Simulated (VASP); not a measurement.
A cell of PbS (rock salt) near equilibrium:

```xyz
2
Lattice="0.0000 2.9500 2.9500 2.9500 0.0000 2.9500 2.9500 2.9500 0.0000" Properties=species:S:1:pos:R:3 pbc="T T T"
Pb     0.0000     0.0000     0.0000
S      2.9500     2.9500     2.9500
```

The numbers are results of PBEsol GGA, VASP's PBE PAW potentials (set 64) (plane waves; VASP), not measurements.

Unless said otherwise, spin-orbit coupling is left out, though it shifts the bands of the heavy elements here.

| run | ΔE (meV/atom) | σxx | σyy | σzz | largest shear component, with its sign (GPa) | gap (eV) |
|---|---|---|---|---|---|---|
| as it is | 0.0 | 0.06 | 0.06 | 0.06 | 0.00 | 0.19 |
| after one change | 3.6 | -1.64 | -1.64 | -1.64 | 0.00 | 0.30 |
Stress is in GPa, positive when the cell is compressed; gaps are those on the k-mesh, and 0.00 means metallic.

Task: What was changed between the two runs?
A) biaxial strain of +0.5 % in the xz plane
B) isotropic strain of +1.0 %
C) shear strain γ_yz = -0.5 %
D) shear strain γ_xy = +1.0 %

Result: B, isotropic strain of +1.0 %

The compound is PbS in the rock salt structure.
